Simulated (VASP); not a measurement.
OSZICAR of a VASP run on Na₂S (antifluorite):

OSZICAR:
```
       N       E                     dE             d eps       ncg     rms          rms(c)
DAV:   1     0.150432867463E+03    0.15043E+03   -0.10889E+04   560   0.166E+03
DAV:   2     0.779248184472E+00   -0.14965E+03   -0.14477E+03   602   0.391E+02
DAV:   3    -0.922579473320E+01   -0.10005E+02   -0.99828E+01   710   0.995E+01
DAV:   4    -0.935655747265E+01   -0.13076E+00   -0.13069E+00   698   0.129E+01
DAV:   5    -0.935947732197E+01   -0.29198E-02   -0.29198E-02   716   0.178E+00    0.462E+00
DAV:   6    -0.849812220016E+01    0.86136E+00   -0.16068E+00   774   0.881E+00    0.430E+00
DAV:   7    -0.840231564599E+01    0.95807E-01   -0.37671E-01   638   0.404E+00    0.272E+00
DAV:   8    -0.840713352110E+01   -0.48179E-02   -0.15716E-02   656   0.165E+00    0.192E-01
DAV:   9    -0.840781306982E+01   -0.67955E-03   -0.25681E-03   724   0.778E-01    0.164E-01
DAV:  10    -0.840798873679E+01   -0.17567E-03   -0.36050E-04   572   0.175E-01    0.693E-02
DAV:  11    -0.840801483153E+01   -0.26095E-04   -0.79929E-05   620   0.149E-01    0.408E-02
DAV:  12    -0.840801785380E+01   -0.30223E-05   -0.18325E-05   650   0.254E-02    0.331E-02
DAV:  13    -0.840801724415E+01    0.60965E-06   -0.60862E-07   544   0.544E-03
   1 F= 0.46248728E+01 E0= 0.46248728E+01  d E =0.462487E+01
       N       E                     dE             d eps       ncg     rms          rms(c)
DAV:   1    -0.102559503739E+02   -0.18479E+01   -0.10691E+02   686   0.184E+02    0.189E+01
DAV:   2    -0.678886375995E+01    0.34671E+01   -0.47521E+00   692   0.422E+01    0.807E+00
DAV:   3    -0.572601082494E+01    0.10629E+01   -0.17739E+00   692   0.233E+01    0.468E+00
DAV:   4    -0.569090698520E+01    0.35104E-01   -0.93398E-02   572   0.419E+00    0.339E+00
DAV:   5    -0.565411687871E+01    0.36790E-01   -0.10335E-02   662   0.150E+00    0.265E-01
DAV:   6    -0.565394688771E+01    0.16999E-03   -0.14155E-03   608   0.377E-01    0.218E-01
DAV:   7    -0.565389685324E+01    0.50034E-04   -0.51443E-05   674   0.103E-01    0.267E-02
DAV:   8    -0.565389380083E+01    0.30524E-05   -0.14448E-05   632   0.381E-02    0.147E-02
DAV:   9    -0.565389353117E+01    0.26965E-06   -0.59564E-07   286   0.172E-02
   2 F= 0.48096550E+01 E0= 0.48096550E+01  d E =0.184782E+00
       N       E                     dE             d eps       ncg     rms          rms(c)
DAV:   1    -0.891842317293E+01   -0.32645E+01   -0.44780E+01   686   0.155E+02    0.898E+00
DAV:   2    -0.784717658734E+01    0.10712E+01   -0.13795E+00   692   0.209E+01    0.432E+00
DAV:   3    -0.749346748881E+01    0.35371E+00   -0.59804E-01   686   0.138E+01    0.167E+00
DAV:   4    -0.747889496970E+01    0.14573E-01   -0.24070E-02   584   0.208E+00    0.113E+00
DAV:   5    -0.747105102937E+01    0.78439E-02   -0.15013E-03   646   0.585E-01    0.242E-01
DAV:   6    -0.747084115835E+01    0.20987E-03   -0.57239E-04   674   0.430E-01    0.292E-02
DAV:   7    -0.747084302809E+01   -0.18697E-05   -0.11447E-05   626   0.479E-02    0.314E-02
DAV:   8    -0.747084221778E+01    0.81031E-06   -0.36951E-06   554   0.310E-02
   3 F= 0.44128238E+01 E0= 0.44128238E+01  d E =-.212049E+00
       N       E                     dE             d eps       ncg     rms          rms(c)
DAV:   1    -0.744329624611E+01    0.27547E-01   -0.14593E-02   686   0.249E+00    0.178E-01
DAV:   2    -0.744289882827E+01    0.39742E-03   -0.50955E-04   692   0.390E-01    0.837E-02
DAV:   3    -0.744277515966E+01    0.12367E-03   -0.21803E-04   692   0.255E-01    0.387E-02
DAV:   4    -0.744277208303E+01    0.30766E-05   -0.66159E-06   572   0.362E-02    0.308E-02
DAV:   5    -0.744276912242E+01    0.29606E-05   -0.12005E-06   370   0.153E-02    0.102E-03
DAV:   6    -0.744276920502E+01   -0.82595E-07   -0.18329E-07   280   0.657E-03
   4 F= 0.44126452E+01 E0= 0.44126452E+01  d E =-.212228E+00
```

### Question
Which electronic solver shows in the log?

### Answer
It is blocked Davidson (ALGO = Normal, or the opening steps of other solvers). The INCAR had ALGO = Normal.

### Question
Can the final energy be trusted as converged?

### Answer
Self-consistency was reached. It stopped with EDIFF = 1E-6, NELM = 100, NSW = 40 and EDIFFG = -0.02 after 4 ionic steps (PBE GGA, plane waves, VASP's PBE PAW potentials (set 64)). Energy and stress use the plane-wave basis of the starting cell.

The compound is Na2S in the antifluorite structure. This run relaxes it under an external pressure of 45 GPa. Symmetry was kept, so distortions that lower it aren't found.
